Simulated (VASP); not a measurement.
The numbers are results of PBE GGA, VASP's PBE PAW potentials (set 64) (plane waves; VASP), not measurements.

VASP ran on this input.

### INCAR
```
SYSTEM=Cu30Mg
PREC=Normal; ENCUT=400; LREAL=Auto
LASPH=T; ISYM=0
EDIFF=1E-5; NELM=100; NELMIN=4
ALGO=Fast; LMAXMIX=4
ISMEAR=1; SIGMA=0.1
GGA=PE
IBRION=2; NSW=60; ISIF=2
EDIFFG=-0.03
LWAVE=F; LCHARG=F
```

**KPOINTS**
```
Automatic mesh
0
Monkhorst-Pack
2 2 2
0 0 0
```

**POSCAR**
```
Cu30Mg
1
    7.2630069020    -0.0000000000     0.0000000000
   -0.0000000000     7.2630069020    -0.0000000000
    0.0000000000     0.0000000000     7.2630069020
Cu Mg
30 1
Direct
  0.4959310000   0.0000160000  -0.0000350000
  0.7469570000   0.2470260000  -0.0023390000
  0.7493230000  -0.0020930000   0.2465430000
 -0.0012840000  -0.0027690000   0.0031460000
  0.2537480000   0.2461670000   0.0016550000
  0.5006050000   0.5033080000   0.0013870000
  0.7503980000   0.7516820000  -0.0009430000
  0.2516160000   0.0027000000   0.2497150000
  0.7472550000   0.5001750000   0.2537020000
  0.5012430000   0.0029990000   0.5039130000
  0.7473870000   0.2478650000   0.5031030000
  0.7533760000   0.0021460000   0.7487280000
 -0.0003030000   0.5009190000  -0.0000310000
  0.2498170000   0.7494640000   0.0030780000
 -0.0025980000   0.2515600000   0.2516910000
  0.2535340000   0.4961730000   0.2512230000
  0.5011470000   0.7496820000   0.2462860000
 -0.0038350000  -0.0027460000   0.5024480000
  0.2471960000   0.2469980000   0.4987780000
  0.7498710000   0.7516430000   0.5025030000
  0.2480620000   0.0034030000   0.7460350000
  0.4989620000   0.2475040000   0.7486940000
  0.7495360000   0.4999850000   0.7492880000
 -0.0023750000   0.7476450000   0.2477750000
  0.0019040000   0.4993010000   0.5006970000
  0.2499530000   0.7494190000   0.5019510000
  0.0004670000   0.2483600000   0.7539120000
  0.2477130000   0.4969980000   0.7509550000
  0.4999330000   0.7473670000   0.7467530000
  0.0003290000   0.7482490000   0.7467010000
  0.5036610000   0.2525240000   0.2540170000
```

POTCAR, in this order: Cu Mg (PBE.64 set). Program: vasp_std.

Output

### OSZICAR
```
...
RMM:   4    -0.111150941762E+03    0.65287E-04   -0.11757E-03  1868   0.992E-02    0.121E-01
RMM:   5    -0.111150831497E+03    0.11026E-03   -0.16551E-04  1592   0.678E-02    0.109E-01
RMM:   6    -0.111150520778E+03    0.31072E-03   -0.82014E-04  2263   0.920E-02    0.404E-02
RMM:   7    -0.111150513060E+03    0.77181E-05   -0.96329E-05  1587   0.519E-02
   8 F= -.11115051E+03 E0= -.11115321E+03  d E =-.882630E-02
       N       E                     dE             d eps       ncg     rms          rms(c)
DAV:   1    -0.111114727869E+03    0.35793E-01   -0.25773E+01  1691   0.123E+01    0.366E-01
RMM:   2    -0.111143890039E+03   -0.29162E-01   -0.30960E-01  1593   0.305E+00    0.437E-01
RMM:   3    -0.111159740049E+03   -0.15850E-01   -0.18916E-01  2258   0.155E+00    0.284E-01
RMM:   4    -0.111159485708E+03    0.25434E-03   -0.65339E-03  2092   0.229E-01    0.266E-01
RMM:   5    -0.111159027118E+03    0.45859E-03   -0.46452E-04  1659   0.984E-02    0.241E-01
RMM:   6    -0.111157483847E+03    0.15433E-02   -0.36808E-03  2266   0.208E-01    0.114E-01
RMM:   7    -0.111157409400E+03    0.74448E-04   -0.76598E-04  1620   0.145E-01    0.741E-02
RMM:   8    -0.111157372147E+03    0.37253E-04   -0.13495E-04  1608   0.641E-02    0.457E-02
RMM:   9    -0.111157366298E+03    0.58486E-05   -0.47483E-05  1371   0.273E-02
   9 F= -.11115737E+03 E0= -.11116011E+03  d E =-.156795E-01
       N       E                     dE             d eps       ncg     rms          rms(c)
DAV:   1    -0.111150839330E+03    0.65328E-02   -0.80513E+00  1704   0.687E+00    0.192E-01
RMM:   2    -0.111159416620E+03   -0.85773E-02   -0.91803E-02  1595   0.170E+00    0.183E-01
RMM:   3    -0.111164260040E+03   -0.48434E-02   -0.54206E-02  2246   0.816E-01    0.155E-01
RMM:   4    -0.111164153692E+03    0.10635E-03   -0.19056E-03  2044   0.126E-01    0.141E-01
RMM:   5    -0.111164007013E+03    0.14668E-03   -0.17266E-04  1598   0.641E-02    0.127E-01
RMM:   6    -0.111163604240E+03    0.40277E-03   -0.10241E-03  2266   0.109E-01    0.516E-02
RMM:   7    -0.111163588476E+03    0.15764E-04   -0.18415E-04  1592   0.712E-02    0.339E-02
RMM:   8    -0.111163575577E+03    0.12899E-04   -0.36362E-05  1140   0.364E-02    0.156E-02
RMM:   9    -0.111163574986E+03    0.59130E-06   -0.97585E-06   918   0.142E-02
  10 F= -.11116357E+03 E0= -.11116625E+03  d E =-.620869E-02
       N       E                     dE             d eps       ncg     rms          rms(c)
DAV:   1    -0.111148758123E+03    0.14817E-01   -0.94658E+00  1697   0.745E+00    0.209E-01
RMM:   2    -0.111158903116E+03   -0.10145E-01   -0.10828E-01  1596   0.184E+00    0.207E-01
RMM:   3    -0.111164615613E+03   -0.57125E-02   -0.64266E-02  2251   0.890E-01    0.169E-01
RMM:   4    -0.111164491651E+03    0.12396E-03   -0.22950E-03  2131   0.137E-01    0.155E-01
RMM:   5    -0.111164325409E+03    0.16624E-03   -0.15314E-04  1598   0.584E-02    0.140E-01
RMM:   6    -0.111163832889E+03    0.49252E-03   -0.12242E-03  2266   0.118E-01    0.580E-02
RMM:   7    -0.111163812737E+03    0.20152E-04   -0.23012E-04  1592   0.794E-02    0.377E-02
RMM:   8    -0.111163798002E+03    0.14734E-04   -0.43064E-05  1247   0.390E-02    0.189E-02
RMM:   9    -0.111163797037E+03    0.96560E-06   -0.12631E-05   918   0.157E-02
  11 F= -.11116380E+03 E0= -.11116639E+03  d E =-.643074E-02
       N       E                     dE             d eps       ncg     rms          rms(c)
DAV:   1    -0.111161841395E+03    0.19566E-02   -0.17198E+00  1696   0.317E+00    0.792E-02
RMM:   2    -0.111163642596E+03   -0.18012E-02   -0.18915E-02  1594   0.781E-01    0.679E-02
RMM:   3    -0.111164664752E+03   -0.10222E-02   -0.10939E-02  2215   0.361E-01    0.711E-02
RMM:   4    -0.111164642789E+03    0.21963E-04   -0.44560E-04  1946   0.621E-02    0.636E-02
RMM:   5    -0.111164610329E+03    0.32460E-04   -0.29590E-05  1093   0.288E-02    0.547E-02
RMM:   6    -0.111164542180E+03    0.68149E-04   -0.21224E-04  2039   0.521E-02    0.297E-02
RMM:   7    -0.111164535388E+03    0.67915E-05   -0.52774E-05  1443   0.374E-02
  12 F= -.11116454E+03 E0= -.11116718E+03  d E =-.716909E-02
       N       E                     dE             d eps       ncg     rms          rms(c)
DAV:   1    -0.111162966006E+03    0.15762E-02   -0.21254E+00  1704   0.353E+00    0.926E-02
RMM:   2    -0.111165257245E+03   -0.22912E-02   -0.24414E-02  1605   0.893E-01    0.785E-02
RMM:   3    -0.111166542868E+03   -0.12856E-02   -0.13848E-02  2237   0.403E-01    0.814E-02
RMM:   4    -0.111166509709E+03    0.33160E-04   -0.57774E-04  2176   0.703E-02    0.706E-02
RMM:   5    -0.111166473453E+03    0.36256E-04   -0.28653E-05  1005   0.258E-02    0.619E-02
RMM:   6    -0.111166391137E+03    0.82315E-04   -0.30160E-04  2260   0.563E-02    0.271E-02
RMM:   7    -0.111166386243E+03    0.48941E-05   -0.39543E-05  1194   0.330E-02
  13 F= -.11116639E+03 E0= -.11116901E+03  d E =-.185085E-02
       N       E                     dE             d eps       ncg     rms          rms(c)
DAV:   1    -0.111165785209E+03    0.60593E-03   -0.40754E-01  1704   0.154E+00    0.423E-02
RMM:   2    -0.111166231836E+03   -0.44663E-03   -0.46500E-03  1607   0.389E-01    0.356E-02
RMM:   3    -0.111166479865E+03   -0.24803E-03   -0.26429E-03  2207   0.176E-01    0.345E-02
RMM:   4    -0.111166473368E+03    0.64961E-05   -0.11254E-04  1600   0.337E-02    0.274E-02
RMM:   5    -0.111166465341E+03    0.80270E-05   -0.12113E-05   902   0.181E-02
  14 F= -.11116647E+03 E0= -.11116907E+03  d E =-.192995E-02
       N       E                     dE             d eps       ncg     rms          rms(c)
DAV:   1    -0.111166348425E+03    0.12494E-03   -0.78529E-02  1704   0.682E-01    0.147E-02
RMM:   2    -0.111166432223E+03   -0.83798E-04   -0.88104E-04  1592   0.165E-01    0.111E-02
RMM:   3    -0.111166479577E+03   -0.47354E-04   -0.49405E-04  1964   0.788E-02    0.154E-02
RMM:   4    -0.111166481199E+03   -0.16220E-05   -0.40801E-05  1115   0.287E-02
  15 F= -.11116648E+03 E0= -.11116911E+03  d E =-.194581E-02
       N       E                     dE             d eps       ncg     rms          rms(c)
DAV:   1    -0.111166452324E+03    0.27253E-04   -0.14443E-02  1696   0.291E-01    0.165E-02
RMM:   2    -0.111166466701E+03   -0.14378E-04   -0.17212E-04  1576   0.724E-02    0.826E-03
RMM:   3    -0.111166477201E+03   -0.10500E-04   -0.10791E-04  1526   0.354E-02    0.483E-03
RMM:   4    -0.111166477544E+03   -0.34270E-06   -0.94908E-06   813   0.189E-02
  16 F= -.11116648E+03 E0= -.11116911E+03  d E =-.194216E-02
       N       E                     dE             d eps       ncg     rms          rms(c)
DAV:   1    -0.111166474616E+03    0.25852E-05   -0.28636E-03  1704   0.130E-01    0.518E-03
RMM:   2    -0.111166477664E+03   -0.30477E-05   -0.34947E-05   918   0.324E-02    0.531E-03
RMM:   3    -0.111166478567E+03   -0.90358E-06   -0.13572E-05   810   0.191E-02    0.331E-03
RMM:   4    -0.111166478949E+03   -0.38174E-06   -0.51947E-06   809   0.126E-02
  17 F= -.11116648E+03 E0= -.11116911E+03  d E =-.194356E-02
       N       E                     dE             d eps       ncg     rms          rms(c)
DAV:   1    -0.111165198773E+03    0.12798E-02   -0.11586E+00  1683   0.260E+00    0.651E-02
RMM:   2    -0.111166447592E+03   -0.12488E-02   -0.13168E-02  1602   0.652E-01    0.484E-02
RMM:   3    -0.111167161281E+03   -0.71369E-03   -0.75282E-03  2229   0.294E-01    0.577E-02
RMM:   4    -0.111167146274E+03    0.15008E-04   -0.30105E-04  1817   0.521E-02    0.506E-02
RMM:   5    -0.111167130864E+03    0.15410E-04   -0.26346E-05  1066   0.275E-02    0.442E-02
RMM:   6    -0.111167085772E+03    0.45092E-04   -0.90143E-05  1593   0.329E-02    0.199E-02
RMM:   7    -0.111167088381E+03   -0.26088E-05   -0.72834E-05  1576   0.333E-02
  18 F= -.11116709E+03 E0= -.11116974E+03  d E =-.609432E-03
```

### OUTCAR
```
------------------------ aborting loop because EDIFF is reached ----------------------------------------
  FORCE on cell =-STRESS in cart. coord.  units (eV):
  Direction    XX          YY          ZZ          XY          YZ          ZX
  --------------------------------------------------------------------------------------
  Total        5.1466719      3.6922599      3.7146714      0.0009255     -1.1933262     -0.0017812
  in kB       21.5222511     15.4402195     15.5339397      0.0038701     -4.9902280     -0.0074484
  external PRESSURE =      17.4988034 kB  Pullay stress =       0.0000000 kB
  volume of cell :      383.13
      direct lattice vectors                 reciprocal lattice vectors
     7.263006902  0.000000000  0.000000000     0.137684022  0.000000000  0.000000000
     0.000000000  7.263006902  0.000000000     0.000000000  0.137684022  0.000000000
     0.000000000  0.000000000  7.263006902     0.000000000  0.000000000  0.137684022
 POSITION                                       TOTAL-FORCE (eV/Angst)
 -----------------------------------------------------------------------------------
      3.63009      0.00228      0.00956        -0.002806     -0.001710     -0.001677
      5.43664      1.82171      7.25330        -0.003801      0.001705     -0.004933
      5.43654      7.24677      1.82992        -0.009824     -0.002741     -0.005886
      7.26051      7.25845      0.00136        -0.001193      0.010490      0.003299
      1.82204      1.82262      7.25057         0.001952     -0.000158     -0.002935
      3.62862      3.64746      7.23772         0.002730     -0.001235     -0.000560
      5.43482      5.44631      7.25305        -0.007242     -0.005407     -0.001534
      1.82147      7.24604      1.82842         0.009473     -0.006985     -0.001412
      5.53816      3.66733      1.78895         0.000627      0.004462      0.001516
      3.62846      7.22939      3.65321         0.001732      0.010853     -0.002150
      5.53612      1.78198      3.67558         0.002801      0.000922      0.001121
      5.43507      7.24626      5.45148        -0.005661     -0.001143     -0.002212
      7.26059      3.63512      7.22656         0.001073     -0.005328      0.003002
      1.82318      5.44698      7.25162         0.007871     -0.007884      0.007570
      7.26299      1.80352      1.81062        -0.005815      0.003016      0.001096
      1.71988      3.67031      1.78909        -0.004309      0.005797     -0.001098
      3.62922      5.39609      1.82505        -0.002524     -0.003331     -0.001178
      7.26119      7.22001      3.64065        -0.001413      0.000862      0.000942
      1.72195      1.78260      3.67888        -0.002846     -0.003360      0.001065
      5.42524      5.41627      3.62717         0.002329     -0.000733      0.005728
      1.82430      7.24571      5.45308         0.001051      0.006570     -0.007822
      3.63050      1.81870      5.40642        -0.005131     -0.002107     -0.007126
      5.42659      3.62100      5.42355        -0.004119      0.008414      0.001867
      7.25903      5.47361      1.81411         0.007712     -0.006372      0.008722
      7.26103      3.63494      3.64129        -0.004405      0.001413     -0.002599
      1.83153      5.41768      3.62856         0.001633     -0.000317     -0.002762
      7.25917      1.80938      5.47815         0.006184      0.001604      0.006671
      1.83178      3.62264      5.42306         0.003799      0.000504      0.004391
      3.62961      5.42795      5.43460         0.001833     -0.000568      0.000054
      7.25999      5.43265      5.43906        -0.001026      0.002637     -0.004033
      3.62629      1.95527      1.96026         0.009315     -0.009869      0.002873
 -----------------------------------------------------------------------------------
    total drift:                                0.027798      0.068237      0.042785
  FREE ENERGIE OF THE ION-ELECTRON SYSTEM (eV)
  ---------------------------------------------------
  free  energy   TOTEN  =      -111.1670883811 eV

  energy  without entropy=     -111.1750531945  energy(sigma->0) =     -111.16974332

 reached required accuracy - stopping structural energy minimisation
```
(Selected blocks of OUTCAR.)

File CONTCAR:
```
Cu30Mg
   1.00000000000000
     7.2630069019999999    0.0000000000000000    0.0000000000000000
     0.0000000000000000    7.2630069019999999    0.0000000000000000
     0.0000000000000000    0.0000000000000000    7.2630069019999999
  Cu              Mg
    30     1
Direct
     0.4998050875980442    0.0003141967384804    0.0013159832979802
     0.7485379617203963    0.2508208304198633    0.9986638299951518
     0.7485241515994286    0.9977645336977746    0.2519508397469315
     0.9996556598044941    0.9993727738584220    0.0001878324796385
     0.2508651772566783    0.2509456458952544    0.9982881350314313
     0.4996032862853387    0.5021964017036061    0.9965180612850142
     0.7482876096505769    0.7498702170389390    0.9986296174408358
     0.2507870877831623    0.9976633151847777    0.2517440294083716
     0.7625166578625979    0.5049330413106835    0.2463097315222659
     0.4995810708929591    0.9953718291549192    0.5029882081671059
     0.7622358505184930    0.2453505660370435    0.5060685433113085
     0.7483224715094604    0.9976940236227109    0.7505819046202329
     0.9996671090762294    0.5004973674479128    0.9949811888704889
     0.2510226665545390    0.7499616690212079    0.9984321710269162
     0.9999970597420911    0.2483154309734103    0.2492936969577648
     0.2368005891607735    0.5053427613623444    0.2463290956935269
     0.4996851181284785    0.7429551633346645    0.2512798385334573
     0.9997493611544229    0.9940796088118938    0.5012586978958984
     0.2370851868119423    0.2454359371678783    0.5065233023670318
     0.7469687743725593    0.7457338610381736    0.4994028225668873
     0.2511766142428508    0.9976186550739619    0.7508020756365055
     0.4998621314170850    0.2504059041450489    0.7443772904269517
     0.7471543456482813    0.4985539374689315    0.7467363364470248
     0.9994521163376401    0.7536291050287348    0.2497743383703604
     0.9997282326870391    0.5004727227869646    0.5013469342309204
     0.2521728799538558    0.7459275308405536    0.4995950205877598
     0.9994714211417145    0.2491220872552597    0.7542541948205672
     0.2522073326385886    0.4987797354567876    0.7466687059463366
     0.4997395982008798    0.7473422281020001    0.7482576753079531
     0.9995847046897991    0.7479895998973181    0.7488717513356877
     0.4992816855596048    0.2692093201244753    0.2698971466716968
```

OUTCAR:
```
 val. band max:        6.9767235183   @ k =   0.2500  -0.2500   0.2500

 cond. band min:       7.0698877509   @ k =  -0.2500  -0.2500   0.2500


 Fermi energy:         7.0225413327

 k-point     1 :       0.2500    0.2500    0.2500
  band No.  band energies     occupation
      1      -1.5262      2.00000
      2      -0.2265      2.00000
      3      -0.1867      2.00000
      4       0.0548      2.00000
      5       0.9919      2.00000
      6       1.0179      2.00000
      7       1.2686      2.00000
      8       1.7622      2.00000
      9       1.8819      2.00000
     10       1.9104      2.00000
     11       2.0501      2.00000
     12       2.3513      2.00000
     13       2.3931      2.00000
     14       2.3971      2.00000
     15       2.4591      2.00000
     16       2.4834      2.00000
     17       2.5167      2.00000
     18       2.5303      2.00000
     19       2.5700      2.00000
     20       2.5895      2.00000
     21       2.6382      2.00000
     22       2.6868      2.00000
     23       2.8397      2.00000
     24       2.9111      2.00000
     25       2.9201      2.00000
     26       2.9210      2.00000
     27       2.9354      2.00000
     28       2.9609      2.00000
     29       2.9760      2.00000
     30       2.9892      2.00000
     31       2.9982      2.00000
     32       3.0657      2.00000
     33       3.1287      2.00000
     34       3.1417      2.00000
     35       3.1952      2.00000
     36       3.2038      2.00000
     37       3.2149      2.00000
     38       3.2458      2.00000
     39       3.2661      2.00000
     40       3.2683      2.00000
     41       3.3212      2.00000
     42       3.3718      2.00000
     43       3.3765      2.00000
     44       3.4488      2.00000
     45       3.4768      2.00000
     46       3.4860      2.00000
     47       3.5332      2.00000
     48       3.5391      2.00000
     49       3.5658      2.00000
     50       3.5775      2.00000
     51       3.6292      2.00000
...
```

The cell is a 32-site supercell of Cu (fcc) with Mg on one Cu site and a vacancy on a neighbouring site: an endpoint of the hop of Mg into that vacancy. The cell was held fixed. The system is a metal: the space between the printed band edges comes from the coarse 2 2 2 mesh and is no band gap. The run is not spin-polarised, so no state with unpaired spins was tried.
